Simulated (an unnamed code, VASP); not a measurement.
# Cross-check of Si17Ge48O50 (amorphous SiO2 against Ge(100), 5.9 A) between VASP and the unnamed code, part 2 of 2

Wanted: the spread between two codes on one cell, functional and k mesh. Of the first pair: The structure shown is the start of the unnamed-code relaxation below; VASP solves that cell, so the two are compared at the walk's first step.

VASP 6.6.1 and the unnamed code.

So far. Step 3 (VASP: single point, PBE, start cell, pair 1): The run ends at a pressure of -0.12 GPa, with forces up to 2.0 eV/Å.

## (4) Side by side

Known differences besides the potentials themselves: the cutoff is 420 eV in the unnamed code and 520 eV in VASP (PREC = Accurate, projectors in real space). Total energies have different zeros and are not compared.

Forces on 10 of the 115 atoms, those with the largest forces and the largest differences (eV/Å; atoms numbered as in POSCAR):

| atom | unnamed code x, y, z | VASP x, y, z |
| --- | --- | --- |
| Ge2 | 0.273, 0.702, -0.914 | 0.295, 0.688, -0.915 |
| Ge11 | -1.111, -0.028, -0.655 | -1.109, -0.036, -0.657 |
| Ge26 | 0.002, -0.975, -0.637 | 0.001, -0.964, -0.660 |
| Ge37 | -0.358, -0.853, -0.029 | -0.360, -0.852, -0.030 |
| Ge47 | 0.765, -1.811, 0.423 | 0.754, -1.772, 0.384 |
| Si54 | -0.092, 0.051, 0.338 | -0.043, 0.009, 0.267 |
| O73 | -0.662, 0.916, 0.513 | -0.651, 0.909, 0.497 |
| O100 | -0.109, -0.191, 0.076 | -0.064, -0.125, 0.046 |
| O112 | 0.110, 0.199, -0.014 | 0.078, 0.131, 0.032 |
| O113 | -0.024, 0.849, -0.634 | -0.093, 0.837, -0.664 |

The forces differ by 20 meV/Å r.m.s., which is 6.5 % of the r.m.s. force of 0.313 eV/Å (both taken over all components).

## (5) the unnamed code: relaxation, PBE

This run makes the geometry at which the two programs are then compared. The cell compared in this pair holds 2143.14 Å³, against 2159.76 Å³ for the pair before.

The structure compared here is the end of the unnamed-code relaxation.

This is the run of step 2 again, met here at its other cell.

## (6) VASP: single point, PBE, cell relaxed in part, pair 2

The same cell, functional, mesh and smearing now go to VASP, with its own data sets.

INCAR reads:

```
SYSTEM = Si17Ge48O50
PREC = Accurate
ENCUT = 600
EDIFF = 1E-06
NELM = 120
ISMEAR = -1
SIGMA = 0.025
LREAL = Auto
ALGO = Normal
GGA = PE
NBANDS = 608
LORBIT = 11
LWAVE = .FALSE.
LCHARG = .FALSE.
ISIF = 2
LASPH = .TRUE.
GGA_COMPAT = .FALSE.
EFERMI = MIDGAP
NCORE = 4
```

POSCAR reads:

```
Si17Ge48O50
1.0
   11.4400000000      0.0000000000      0.0000000000
    0.0000000000     11.4400000000      0.0000000000
    0.0000000000      0.0000000000     16.3756450000
Ge Si O
48 17 50
Direct
    0.9704200000      0.0084900000      0.2984800000
    0.1761300000      0.1275200000      0.0309700000
    0.9431000000      0.3126700000      0.1303500000
    0.1016400000      0.3769700000      0.2301800000
    0.2442400000      0.9838800000      0.1390500000
    0.3736900000      0.1212400000      0.2151100000
    0.2340000000      0.2397400000      0.3041000000
    0.3583400000      0.3478600000      0.0675400000
    0.0863700000      0.1328900000      0.3882200000
    0.9984900000      0.2302700000      0.5161700000
    0.1892800000      0.0021200000      0.4826500000
    0.3303400000      0.3853600000      0.3938600000
    0.9950300000      0.4982600000      0.3317200000
    0.1425000000      0.6195400000      0.0782500000
    0.9924600000      0.7276000000      0.1548900000
    0.1090100000      0.8729500000      0.2311500000
    0.2572800000      0.4892000000      0.1610100000
    0.3772400000      0.6135400000      0.2483900000
    0.2415200000      0.7492500000      0.3244700000
    0.3497800000      0.8135700000      0.0786000000
    0.1248900000      0.6191400000      0.4160100000
    0.0074700000      0.7832500000      0.4759900000
    0.2410600000      0.4826000000      0.5151300000
    0.3503700000      0.9020600000      0.4023100000
    0.4891400000      0.9964200000      0.3064500000
    0.6556200000      0.1721400000      0.0196600000
    0.5205200000      0.2541800000      0.1412000000
    0.6278800000      0.3738100000      0.2443600000
    0.7460000000      0.9669700000      0.1235400000
    0.8511800000      0.1333000000      0.2029800000
[... 79 atom lines left out ...]
    0.7486000000      0.0511000000      0.7034200000
    0.2301500000      0.7324000000      0.0308900000
    0.4110300000      0.6728700000      0.8911400000
    0.6328500000      0.4574900000      0.6260900000
    0.1877600000      0.3085200000      0.8293300000
    0.6095800000      0.9021400000      0.5392800000
```

KPOINTS reads:

```
Automatic mesh
0
Gamma
1 1 1
0 0 0
```

PAW data sets: Ge_d, Si and O (PBE family, release 64).

On the command line:

```sh
$ mpirun -np 16 vasp_gam
```

Numbers of over 12 decimals in the logs are rounded to 6 here.

Output:

```text
[... set-up lines as in an earlier step ...]
 entering main loop
       N       E                     dE             d eps       ncg     rms          rms(c)
DAV:   1     0.340154518243E+05    0.34015E+05   -0.36423E+05  1368   0.487E+03
DAV:   2     0.799445680616E+04   -0.26021E+05   -0.24842E+05  1216   0.133E+03
DAV:   3     0.748442989076E+03   -0.72460E+04   -0.68139E+04  1264   0.400E+02
DAV:   4    -0.678365137275E+03   -0.14268E+04   -0.13640E+04  1432   0.180E+02
[...]
DAV:  19    -0.717123650796E+03   -0.28260E-06   -0.34904E-05  1536   0.280E-02    0.657E-03
DAV:  20    -0.717123650267E+03    0.52928E-06   -0.11922E-05  1328   0.140E-02    0.423E-03
DAV:  21    -0.717123650458E+03   -0.19110E-06   -0.64358E-06  1176   0.883E-03
   1 F= -.71712365E+03 E0= -.71712365E+03  d E =-.557606E-05
```

Hardware: 16 MPI ranks of Intel Xeon 6975P-C (Granite Rapids), shared host.

From OUTCAR (step 6):

```text
  FREE ENERGIE OF THE ION-ELECTRON SYSTEM (eV)
  ---------------------------------------------------
  free  energy   TOTEN  =      -717.1236504581 eV

  energy  without entropy=     -717.1236448820  energy(sigma->0) =     -717.12364767
```

The run ends at a pressure of -0.25 GPa, with forces up to 0.084 eV/Å.

## (7) Differences

What differs besides the data sets and the points named for the pairs above, as far as they apply: the cutoff is 420 eV in the unnamed code and 600 eV in VASP (PREC = Accurate, projectors in real space). Total energies have different zeros and are not compared.

Both answers:

| quantity | unnamed code | VASP | difference |
| --- | --- | --- | --- |
| pressure (GPa) | -0.17 | -0.25 | +0.08 |
| gap on the k mesh (eV) | 0.625 | 0.620 | +0.005 |

Forces on 7 of the 115 atoms, those with the largest forces and the largest differences (eV/Å; atoms numbered as in POSCAR):

| atom | unnamed code x, y, z | VASP x, y, z |
| --- | --- | --- |
| Si49 | -0.001, -0.005, 0.005 | 0.047, 0.005, 0.062 |
| Si52 | -0.005, 0.005, -0.008 | -0.058, -0.054, -0.013 |
| Si54 | -0.005, 0.004, 0.014 | 0.052, -0.039, -0.054 |
| Si55 | -0.007, -0.002, -0.005 | -0.017, 0.064, -0.020 |
| O100 | -0.004, 0.002, 0.002 | 0.038, 0.065, -0.027 |
| O107 | 0.011, -0.010, -0.004 | -0.025, -0.009, 0.067 |
| O112 | 0.003, 0.002, -0.004 | -0.030, -0.064, 0.042 |

The forces differ by 20 meV/Å r.m.s., where the r.m.s. force is 0.007 eV/Å in the unnamed code and 0.020 eV/Å in VASP: the atoms lie near their places of rest in the unnamed code, so a percentage would say little (all taken over all components). A gap on the mesh is an upper bound, since the band edges may lie between its points.

## (8) Summary of results

| Item | Value |
| --- | --- |
| r.m.s. force difference (single point, PBE, start cell, pair 1) | 6.5 % of the r.m.s. force |
| r.m.s. force difference (single point, PBE, cell relaxed in part, pair 2) | 20 meV/Å |

**Reading.** The r.m.s. force difference is 6.5 % of the r.m.s. force (single point, PBE, start cell, pair 1), beyond the 3 % picked in this series as the mark of a large difference. What causes the difference of the single point, PBE, start cell, pair 1 pair stays open here. What causes the difference of the single point, PBE, cell relaxed in part, pair 2 pair stays open here. How closely two codes agree says nothing of how well the functional describes the real material.

[Lines on the potential files, build, host, timing and source positions are cut from VASP's logs without a mark.]

[Logs are printed without paths, hosts, clocks, repeated set-up lines and the standing remarks that a program may print on its own settings, such as how far it seeks lower states.]

[Hosts, paths, dates, database ids (printed as entryN), source tags and the programs' standing remarks are cut or masked in the printed files.]

[VASP runs that did not converge can be left out without a line of their own.]
